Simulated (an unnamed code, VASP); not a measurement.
# Cross-check of WS2 between VASP and the unnamed code, part 2 of 2

One calculation is typed for both programs; each brings its own data sets. How far apart do they land? The cell is taken from a series of runs on this material, whose earlier steps may have relaxed, scaled, displaced or heated it; both programs get it as it stands.

VASP 6.6.1 and the unnamed code.

So far: The structure; VASP: zone-centre phonons, PBEsol, pair 1.

### 3. The unnamed code: zone-centre phonons, PBEsol, pair 1

Level of this step: the unnamed code beside VASP: Kohn-Sham DFT, plane waves, PBEsol (unnamed code).

The unnamed code runs on its PAW soft_1 files.

The same cell, functional, mesh and smearing now go to the unnamed code, which takes its cutoff from its data sets.

The input, input.yaml:

```yaml
crystal:
  lattice:
    - [3.0814544926, 0.0, 0.0]
    - [-1.5407272463, 2.7230794605, 0.0]
    - [0.0, 0.0, 29.504]
  atoms:
    - { symbol: W, position: [0.0, 0.0, 0.3389370933] }
    - { symbol: S, position: [0.3307390083, 0.6614780166, 0.3934948049] }
    - { symbol: S, position: [0.6692609917, 0.3385219834, 0.2843793817] }
  periodic: [true, true, false]
kpoints:
  mp_grid: { grid: [15, 15, 1] }
hamiltonian:
  xc: pbesol
  pseudopotentials: { kind: paw, paw: { folder: soft_1 }, xc_functional: pbe }
scf:
  occupations: { method: methfessel_paxton, width: 0.2 }
output:
  eigenvalues: true
phonons:
  method: dfpt
```

Run with:

```bash
$ dft run input.yaml --threads 4 --pin off --max-ram 16384MiB --backend cpu --events-out ev --progress --plain --runs-dir out
```

Numbers of over 12 decimals in the logs are rounded to 6 here.

What it wrote:

```text
Warning: crystal.symmetry: narrowed to the stabiliser of the run's FFT grids — unitary ops 4 → 2. A phonons.method: dfpt run fills in the rows of the dynamical matrix that it does not solve by its symmetry operations, which is exact only for operations that map its FFT grids onto themselves: filled in by any other, the frequencies could depend on the order in which like atoms are typed, or, by more than the grids' own error, on where the crystal sits among the grids' points. Excluded: 2 operations. The run can therefore solve more perturbations, solve them on more k-points, or both, and cost more. [rest of the remark cut]
Engine: dft, aarch64-unknown-linux-gnu
Pseudopotentials: kind: paw
Pseudopotential: W, paw, valence charge 14, recommended cutoff 420 eV (normal), soft_1/W.paw
Pseudopotential: S, paw, valence charge 6, recommended cutoff 420 eV (normal), soft_1/S.paw
Functional definition: PBEsol
  exchange = pbesol_x
  correlation = pbesol_c
Crystal: 3 atoms, lattice volume = 247.569 Å³
Basis set: ecut = 420 eV, 4819 PW (Γ), exchange–correlation on 48×48×400 points (8 copies of the dense FFT grid, shifted against one another)
Bands: 17, of which v1, the nominal top of the filled ones, is band 13 counted from 1 (12 counted from 0)
Symmetry: 4 space group operations
k-points: 64 of 225 (irreducible under 2 space group operations, time reversal used)
Non-local potential: W, projectors of the file, l = 0: 3, l = 1: 2, l = 2: 2, l = 3: 1
Non-local potential: S, projectors of the file, l = 0: 2, l = 1: 2, l = 2: 1
PAW form: soft (Blöchl's): semilocal exchange-correlation on the pseudo side does not see the compensation charge
PAW frozen core: W, regenerated for the run's functional, and the local potential with it (the file was generated under x = pbe(κ = 0.804, μ = 0.219515), c = pbe(β = 0.066725))
PAW frozen core: S, regenerated for the run's functional, and the local potential with it (the file was generated under x = pbe(κ = 0.804, μ = 0.219515), c = pbe(β = 0.066725))
PAW one-centre angular grid: W, 590 points (default); XC on 64 Gauss nodes
PAW one-centre angular grid: S, 110 points (default); XC on 64 Gauss nodes
Initial density: superposition of atomic densities (neutral atoms: chi_scale 0, normalization atom)
Initial wavefunctions: pseudopotential atomic-orbital guess
Functional: x = pbesol(κ = 0.804, μ = 0.123457), c = pbesol(β = 0.046)
SCF iter   1: F=—  HF=-12029.563615 eV  |F-HF|=—  |Δ(HF+E_count)|=         —  Δρ=2.01e-2  dr2=1.20e0  ethr=3.10e-3  ⟨swp⟩=16.4  Hψ=12130  notcnv=0
preconditioner: auto → LDOS  [metal: Δε(μ)=0.048 eV  Ē_g=8.949 eV  σ=0.200 eV  W_gap=0.20  n_scr=16 (ndim 8)  ℏωp=10.0 eV  f_vac=0.753  D(μ)=1.44/eV (n_scr^D=8)  β→1.0]
SCF iter   2: F=—  HF=-12029.313611 eV  |F-HF|=—  |Δ(HF+E_count)|=   2.50e-1  S|Δr|=    0.00e0  Δρ=1.11e-2  dr2=5.94e-1  ethr=3.10e-3  ⟨swp⟩=4.9  Hψ=3933  notcnv=0
SCF iter   3: F=—  HF=-12029.145781 eV  |F-HF|=—  |Δ(HF+E_count)|=   1.68e-1  S|Δr|=    0.00e0  Δρ=2.04e-3  dr2=1.32e-2  ethr=2.28e-3  ⟨swp⟩=3.4  Hψ=2729  notcnv=0
SCF iter   4: F=—  HF=-12029.145676 eV  |F-HF|=—  |Δ(HF+E_count)|=   1.05e-4  S|Δr|=    0.00e0  Δρ=7.64e-4  dr2=1.72e-3  ethr=5.09e-5  ⟨swp⟩=3.3  Hψ=2653  notcnv=0
SCF iter   5: F=—  HF=-12029.145261 eV  |F-HF|=—  |Δ(HF+E_count)|=   4.15e-4  S|Δr|=    0.00e0  Δρ=1.87e-4  dr2=3.44e-5  ethr=6.61e-6  ⟨swp⟩=3.7  Hψ=2620  notcnv=0
SCF iter   6: F=—  HF=-12029.145294 eV  |F-HF|=—  |Δ(HF+E_count)|=   3.32e-5  S|Δr|=    0.00e0  Δρ=3.40e-5  dr2=3.28e-6  ethr=1.32e-7  ⟨swp⟩=3.5  Hψ=2586  notcnv=0
SCF iter   7: F=—  HF=-12029.145297 eV  |F-HF|=—  |Δ(HF+E_count)|=   2.74e-6  S|Δr|=    0.00e0  Δρ=8.77e-6  dr2=1.47e-7  ethr=1.26e-8  ⟨swp⟩=3.9  Hψ=2593  notcnv=0
SCF iter   8: F=—  HF=-12029.145216 eV  |F-HF|=—  |Δ(HF+E_count)|=   8.12e-5  S|Δr|=    0.00e0  Δρ=1.70e-6  dr2=6.74e-9  ethr=5.64e-10  ⟨swp⟩=3.6  Hψ=2608  notcnv=0
SCF iter   9: F=—  HF=-12029.145216 eV  |F-HF|=—  |Δ(HF+E_count)|=   1.95e-8  S|Δr|=    0.00e0  Δρ=5.05e-7  dr2=5.18e-10  ethr=2.59e-11  ⟨swp⟩=3.6  Hψ=2714  notcnv=0
SCF iter  10: F=—  HF=-12029.145216 eV  |F-HF|=—  |Δ(HF+E_count)|=  9.50e-10  S|Δr|=    0.00e0  Δρ=1.08e-7  dr2=2.47e-11  ethr=1.99e-12  ⟨swp⟩=3.9  Hψ=2709  notcnv=0
SCF iter  11: F=-12029.145216 eV  HF=-12029.145216 eV  |F-HF|=2.00e-11  |Δ(HF+E_count)|=  2.20e-10  S|Δr|=    0.00e0  Δρ=1.19e-8  dr2=3.99e-13  ethr=1.00e-12  ⟨swp⟩=16.1  Hψ=10202  notcnv=0
SCF 1 converged in 11 iterations: F = -12029.145216 eV  dr2 = 3.99e-13
  greatest PAW one-centre occupation: 0.999 electrons in one spin orbital (limit 2), on the W atom at site 0 (counted from 0), in its partial waves of l = 0
DFPT response loops at Γ: preconditioner auto → none (partly filled bands, converged f_vac=0.759); β = 0.50; Broyden in place of MSR1
SCF converged after 11 iterations
Stability not checked: this state was not tested for a lower state beside it, because cold or Methfessel-Paxton smearing, or corrected tetrahedra, fill the levels in a way that the test cannot read (fill_not_monotonic; see scf.lower_state_search)
Free energy (F): -12029.145216 eV
Harris-Foulkes:  -12029.145216 eV  (|F-HF|=2.00e-11)
Internal energy: -12029.143685 eV  (E = F + TS)
E sigma→0 (E₀):  -12029.144833 eV
Entropy (-TS):   -0.001531 eV (-0.510 meV/atom)
Fermi energy:    -4.878822 eV
--- Per-component energies (eV) ---
  E_band       = -623.917430
  E_kinetic    = 635.071852
  E_local      = -44646.297164  (includes V_loc(G=0)·N_el)
  E_nonlocal   = 46.977235
  E_hartree    = 21960.459093
  E_xc         = -442.440284
  E_vxc        = -396.963744  (∫ρ·V_xc dr)
  E_paw        = -9635.759310  (= ΣΔE_a)
  E_vpaw       = -183.623974  (= ΣTr[D̂ρ^β])
  E_aug_tail   = 0.000155  (compensation charges beyond the density's cutoff)
  E_ewald      = 20052.498981
  E_core_change = 0.345757  (= ΣΔE_core)
  E_smearing   = -0.001531  (= −TS)
  E_closure    = -0.000000  (closes the sum)
  Σ components = -12029.145216   (vs F -12029.145216, Δ=0.00e0)
--- Band table (eV; the first three rows and the last of 64) ---
  k-point 0: bands = [... 9 lower, -8.3934, -6.1690, -5.7437, -5.4866, -5.1913, -5.0135, -1.3965, -1.3244]
  k-point 1: bands = [... 9 lower, -8.0829, -6.4383, -6.0975, -5.8906, -4.9193, -4.6197, -1.6610, -1.3553]
  k-point 2: bands = [... 9 lower, -7.9041, -7.3525, -6.3822, -6.1906, -4.6882, -4.1564, -2.0963, -1.3927]
  k-point 63: bands = [... 9 lower, -9.5597, -9.1929, -8.1459, -5.2947, -4.6632, -2.5171, -2.1554, -0.2280]
--- Phonons (Γ-DFPT): 9 representative perturbations + reference, on 64 of 225 k-points (Σ response iterations 43) ---
  ASR residual: 4.099e-5 → 0.000e0 eV/Å²; symmetrization residual: 1.171e-5 eV/Å²
  The last average, over the group as it would stand without the narrowing to the FFT grids, took up to 4.010e-6 eV/Å² of the zone centre's force constants
  ASR residual per site (eV/Å²): 4.10e-5 9.81e-6 9.61e-6
  Γ frequencies (cm⁻¹): 0.00 0.00 0.00 219.68 237.14 273.77 274.38 372.31 386.59
  non-analytic LO–TO correction: not included (Born effective charges unavailable; polar crystals: no LO–TO splitting at Γ)
```

Elapsed: 82 s, on 4 threads of Arm Neoverse V1, shared host; peak memory 1.2 GiB.

Reading the cycles: dr2 is the Hartree energy of the density residual (eV), the measure of convergence; HF is the Harris–Foulkes estimate of the energy, which meets the free energy F at convergence.

### 4. Differences

Known differences besides the potentials themselves: the unnamed code cuts the interaction across the vacuum, VASP repeats the sheet without a dipole correction; the data sets hold 26 valence electrons in the unnamed code (on its PAW soft_1 files) and 18 in VASP; the cutoff is 420 eV in the unnamed code and 600 eV in VASP; the unnamed code makes its cores anew for this functional, VASP keeps those of its PBE data sets. Total energies have different zeros and are not compared.

Both answers:

| quantity | unnamed code | VASP | difference |
| --- | --- | --- | --- |
| optical mode 1 (cm⁻¹) | 219.7 | 225.9 | -2.76 % |
| optical mode 2 (cm⁻¹) | 237.1 | 240.5 | -1.39 % |
| optical mode 3 (cm⁻¹) | 273.8 | 275.5 | -0.65 % |
| optical mode 4 (cm⁻¹) | 274.4 | 276.8 | -0.88 % |
| optical mode 5 (cm⁻¹) | 372.3 | 377.3 | -1.32 % |
| optical mode 6 (cm⁻¹) | 386.6 | 388.1 | -0.40 % |

Modes are paired by rising frequency, not by their patterns, so a pair may set unlike modes beside each other; they are those without the splitting of longitudinal modes. Where the cell holds vacuum, a pressure given here is an average over it and none of the material.

### 5. VASP: zone-centre phonons, PBEsol, pair 2

Second derivatives magnify differences that forces hide, and they need a tight electronic threshold.

The input, INCAR:

```
SYSTEM = WS2
PREC = Accurate
ENCUT = 600
EDIFF = 1E-08
NELM = 120
ISMEAR = 1
SIGMA = 0.2
LREAL = .FALSE.
ALGO = Normal
GGA = PS
NBANDS = 15
LASPH = .TRUE.
LORBIT = 11
LWAVE = .FALSE.
LCHARG = .FALSE.
ISIF = 2
IBRION = 8
GGA_COMPAT = .FALSE.
NELMDL = -8
KPAR = 2
```

The input, POSCAR:

```
WS2
1.0
    3.1443413190      0.0000000000      0.0000000000
   -1.5721706595      2.6686178713      0.0000000000
    0.0000000000      0.0000000000     29.5040000000
W S
1 2
Direct
    0.0000000000      0.0000000000      0.3389370933
    0.3359423196      0.6718846392      0.3934934478
    0.6640576804      0.3281153608      0.2843807388
```

The input, KPOINTS:

```
Automatic mesh
0
Gamma
15 15 1
0 0 0
```

The projector-augmented-wave data sets are W and S (PBE family, release 64).

Run with:

```bash
$ mpirun -np 2 vasp_std
```

What it wrote:

```text
[banner, memory and clock lines left out]
running    2 mpi-ranks, on    1 nodes
[...]
[... a notice as in an earlier step ...]

 LDA part: xc-table for (Slater+PW92), standard interpolation
 POSCAR, INCAR and KPOINTS ok, starting setup
[...]
entering main loop
       N       E                     dE             d eps       ncg     rms          rms(c)
DAV:   1     0.145835208580E+03    0.14584E+03   -0.62077E+03  1920   0.954E+02
DAV:   2    -0.712506312241E+01   -0.15296E+03   -0.14219E+03  3388   0.169E+02
DAV:   3    -0.253836460501E+02   -0.18259E+02   -0.18044E+02  2725   0.737E+01
DAV:   4    -0.257728042073E+02   -0.38916E+00   -0.38631E+00  2587   0.133E+01
[...]
DAV:  29    -0.243869276212E+02   -0.20289E-07    0.62806E-10  2080   0.616E-05    0.690E-05
DAV:  30    -0.243869276526E+02   -0.31347E-07    0.50217E-10  1632   0.893E-05    0.504E-05
DAV:  31    -0.243869276577E+02   -0.50943E-08    0.69161E-10  1800   0.455E-05
   1 F= -.24386928E+02 E0= -.24386444E+02  d E =-.145149E-02
[...]
RMM:  13    -0.912081706553E-01    0.30235E-07    0.11759E-08  3581   0.104E-05    0.475E-06
RMM:  14    -0.912081543546E-01    0.16301E-07   -0.19302E-08  3598   0.530E-06    0.208E-06
RMM:  15    -0.912081507067E-01    0.36478E-08   -0.11792E-08  3107   0.426E-06    0.149E-06
 first order change of Fermi-energy  -0.35698E-01
 force on displaced ion       2 direction 2 :  -0.000  -7.064  -0.219
 Linear response progress:
  Degree of freedom:   6/  6
       N       E                     dE             d eps       ncg     rms          rms(c)
RMM:   1    -0.163519117628E+00   -0.16352E+00    0.22650E-02  4600   0.219E+00
RMM:   2    -0.160310095112E+00    0.32090E-02   -0.35289E-03  3103   0.447E-01    0.364E-01
RMM:   3    -0.160279319727E+00    0.30775E-04   -0.42655E-04  3273   0.125E-01    0.255E-01
RMM:   4    -0.160611171404E+00   -0.33185E-03   -0.43743E-04  3212   0.994E-02    0.662E-02
[...]
RMM:  14    -0.160456191196E+00   -0.15418E-06   -0.70396E-08  3678   0.470E-05    0.199E-05
RMM:  15    -0.160456430072E+00   -0.23888E-06   -0.40072E-08  3728   0.702E-05    0.159E-05
RMM:  16    -0.160456436558E+00   -0.64862E-08    0.27234E-08  3751   0.264E-05    0.796E-06
 first order change of Fermi-energy  -0.63729E+00
 force on displaced ion       2 direction 3 :   0.000  -0.209 -14.982
 Linear response finished
```

Parts of OUTCAR (step 5):

```text
  Total       -0.3414627      0.9944662     -0.0615710      0.0000000     -0.0052210      0.0000000
  in kB       -2.2098198      6.4358163     -0.3984645      0.0000000     -0.0337883      0.0000000
  external PRESSURE =       1.2758440 kB  Pullay stress =       0.0000000 kB

 POSITION                                       TOTAL-FORCE (eV/Angst)
 -----------------------------------------------------------------------------------
      0.00000      0.00000     10.00000         0.000000      0.000000      0.000000
      0.00000      1.79300     11.60963         0.000000     -0.001684     -0.016594
      1.57217      0.87561      8.39037         0.000000      0.001684      0.016594
 -----------------------------------------------------------------------------------
    total drift:                               -0.000000     -0.000000      0.000009

[... 1 part as in an earlier step ...]

[... 1 further part left out ...]
```

### 6. The unnamed code: zone-centre phonons, PBEsol, pair 2

The same cell, functional, mesh and smearing now go to the unnamed code, which takes its cutoff from its data sets.

The cell is taken from a series of runs on this material, whose earlier steps may have relaxed, scaled, displaced or heated it; both programs get it as it stands.

input.yaml, the sections that differ from step 3:

```yaml
crystal:
  lattice:
    - [3.144341319, 0.0, 0.0]
    - [-1.5721706595, 2.6686178713, 0.0]
    - [0.0, 0.0, 29.504]
  atoms:
    - { symbol: W, position: [0.0, 0.0, 0.3389370933] }
    - { symbol: S, position: [0.3359423196, 0.6718846392, 0.3934934478] }
    - { symbol: S, position: [0.6640576804, 0.3281153608, 0.2843807388] }
  periodic: [true, true, false]
# kpoints, hamiltonian, scf, output, phonons: as in step 3
```

Run with:

```bash
$ dft run input.yaml --threads 4 --pin off --max-ram 16384MiB --backend cpu --events-out ev --progress --plain --runs-dir out
```

What it wrote:

```text
[...]
Crystal: 3 atoms, lattice volume = 247.569 Å³
Basis set: ecut = 420 eV, 4815 PW (Γ), exchange–correlation on 48×48×400 points (8 copies of the dense FFT grid, shifted against one another)
Bands: 17, of which v1, the nominal top of the filled ones, is band 13 counted from 1 (12 counted from 0)
Symmetry: 4 space group operations
[...]
k-point 2: bands = [... 9 lower, -7.7747, -7.2114, -6.6513, -6.0395, -4.6811, -4.3488, -2.0413, -1.4603]
  k-point 63: bands = [... 9 lower, -9.5895, -9.2492, -8.1209, -5.2488, -4.5934, -2.5135, -2.4108, -0.2625]
[...]
ASR residual: 4.694e-5 → 0.000e0 eV/Å²; symmetrization residual: 1.396e-5 eV/Å²
[...]
ASR residual per site (eV/Å²): 4.69e-5 7.76e-6 1.18e-5
  Γ frequencies (cm⁻¹): 0.00 0.00 0.00 219.32 238.07 273.60 274.60 372.56 386.65
[...]
[key lines of the parts left out:]
SCF converged after 11 iterations
Free energy (F): -12029.145185 eV
Fermi energy:    -4.878776 eV
```

It took 83 s on 4 threads of Arm Neoverse V1, shared host; peak memory 1.2 GiB.

### 7. Comparison

What differs besides the data sets and the points named for the pairs above, as far as they apply: the data sets hold 26 valence electrons in the unnamed code (on its PAW soft_1 files) and 18 in VASP. Total energies have different zeros and are not compared.

Both answers:

| quantity | unnamed code | VASP | difference |
| --- | --- | --- | --- |
| optical mode 1 (cm⁻¹) | 219.3 | 231.5 | -5.27 % |
| optical mode 2 (cm⁻¹) | 238.1 | 241.1 | -1.25 % |
| optical mode 3 (cm⁻¹) | 273.6 | 276.7 | -1.11 % |
| optical mode 4 (cm⁻¹) | 274.6 | 276.8 | -0.78 % |
| optical mode 5 (cm⁻¹) | 372.6 | 377.4 | -1.29 % |
| optical mode 6 (cm⁻¹) | 386.6 | 388.2 | -0.40 % |

Modes are paired by rising frequency, not by their patterns, so a pair may set unlike modes beside each other; they are those without the splitting of longitudinal modes. Where the cell holds vacuum, a pressure given here is an average over it and none of the material.

### 8. Outcome

| Quantity | Value |
| --- | --- |
| r.m.s. difference of the optical zone-centre modes, each program's sorted by frequency (zone-centre phonons, PBEsol, pair 1) | 3.8 cm⁻¹ |
| difference in optical mode 1 (zone-centre phonons, PBEsol, pair 1) | -2.8 % |
| r.m.s. difference of the optical zone-centre modes, each program's sorted by frequency (zone-centre phonons, PBEsol, pair 2) | 5.7 cm⁻¹ |
| difference in optical mode 1 (zone-centre phonons, PBEsol, pair 2) | -5.3 % |

The r.m.s. difference of the optical zone-centre modes, each program's sorted by frequency is 3.8 cm⁻¹ (zone-centre phonons, PBEsol, pair 1). The data sets hold unlike numbers of valence electrons (26 in the unnamed code and 18 in VASP), so part of the differences may come from the potentials. Among the rows given in per cent, the largest difference of the zone-centre phonons, PBEsol, pair 1 pair is in optical mode 1, -2.8 %. Among the rows given in per cent, the largest difference of the zone-centre phonons, PBEsol, pair 2 pair is in optical mode 1, -5.3 %. How closely two codes agree says nothing of how well the functional describes the real material.

[Lines on the potential files, build, host, timing and source positions are cut from VASP's logs without a mark.]

[Logs are printed without paths, hosts, clocks, repeated set-up lines and the standing remarks that a program may print on its own settings, such as how far it seeks lower states.]

[Hosts, paths, dates, database ids (printed as entryN), source tags and the programs' standing remarks are cut or masked in the printed files.]

[VASP runs that did not converge can be left out without a line of their own.]
